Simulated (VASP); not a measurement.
OSZICAR of a VASP run on NaH:

OSZICAR:
```
       N       E                     dE             d eps       ncg     rms          rms(c)
DAV:   1    -0.499107037019E+02   -0.49911E+02   -0.59148E-05  1225   0.945E-02    0.480E-03
DAV:   2    -0.499107013162E+02    0.23857E-05   -0.14131E-05  1352   0.276E-02    0.374E-03
DAV:   3    -0.499106976622E+02    0.36540E-05   -0.14503E-06   935   0.139E-02    0.150E-03
DAV:   4    -0.499106957038E+02    0.19583E-05   -0.19101E-06   932   0.131E-02    0.995E-04
DAV:   5    -0.499106959600E+02   -0.25617E-06   -0.14807E-06  1005   0.590E-03
   1 F= -.49910696E+02 E0= -.49910696E+02  d E =-.656544E-11
```

Task: Which electronic solver shows in the log?

Result: It is blocked Davidson (ALGO = Normal, or the opening steps of other solvers). The INCAR had ALGO = Normal.

Task: Can the final energy be trusted as converged?

Result: Self-consistency was reached. It stopped with EDIFF = 1E-6, NELM = 100 (PBE GGA, plane waves, VASP's PBE PAW potentials (set 64)).

The cell is a thin slab with vacuum, built from NaH (rock salt): (110) face.
